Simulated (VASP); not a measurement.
Wanted: the native input for a VASP 6.6.1 run.

```yaml
Task: single point
Functional: PBE
Potentials_or_basis: VASP PAW PBE potentials, release 64 (B, Al, As)
Cutoff: 520 eV
k_mesh: 4 × 4 × 4
Occupations: fermi-dirac, width 0.146 eV
Spin: no spin polarisation
Dipole_correction: no
Further_INCAR_settings: ALGO = Normal; EDIFF = 1e-06; NBANDS = 16
```

The structure of AlBAs2 lies in POSCAR:

```
AlBAs2
1.0
    1.8471729056      1.0664657743      6.1909909150
   -1.8471729056      1.0664657743      6.1909909150
    0.0000000000     -2.1329315486      6.1909909150
B Al As
1 1 2
Direct
    0.9628422489     -0.0231212169      0.0590236091
    0.5263579501      0.5145404316      0.4713482245
    0.3700326651      0.3821176193      0.3490658366
    0.8781216591      0.8682671404      0.9050214877
```

The cell was built by a generator and needn't be a form met in nature.

These files were run (other wordings do the same):

INCAR

```
SYSTEM = AlBAs2
ALGO     = Normal         ! electronic algorithm
EDIFF    = 1E-6           ! SCF threshold, eV
ENCUT    = 520            ! plane-wave cutoff, eV
GGA      = PE             ! functional
ISIF     = 2              ! what is computed and relaxed
ISMEAR   = -1             ! smearing method
LASPH    = .True.         ! aspherical terms in the spheres
LCHARG   = .False.        ! write CHGCAR
LREAL    = .False.        ! projectors in reciprocal space
LWAVE    = .False.        ! write WAVECAR
NBANDS   = 16             ! bands
NELM     = 100            ! most SCF steps
PREC     = Accurate       ! precision mode
SIGMA    = 0.146          ! smearing width, eV
```

KPOINTS

```
k-points
0
Gamma
  4 4 4
  0 0 0
```

Potentials or basis: VASP PAW PBE potentials, release 64 (B, Al, As).

Launch:

```sh
$ cat potpaw_PBE.64/B/POTCAR potpaw_PBE.64/Al/POTCAR potpaw_PBE.64/As/POTCAR > POTCAR
$ mpirun -np 1 vasp_std > vasp.out
```

It gave:

* Pressure: 5.5 GPa
* Largest force: 3.670 eV/Å
* Band gap on the k mesh: 0.21 eV, indirect (least direct gap 0.50 eV)

Caveat: the k mesh is coarse (spacing up to 0.50 Å⁻¹), so the values aren't converged; forces of over 1 eV/Å show positions far from the minimum, so gaps and moduli don't describe the material at rest.

Run time: 53 s on 1 thread of Intel(R) Xeon(R) 6975P-C (Granite Rapids), with other jobs on the host, peak memory 0.35 GiB.
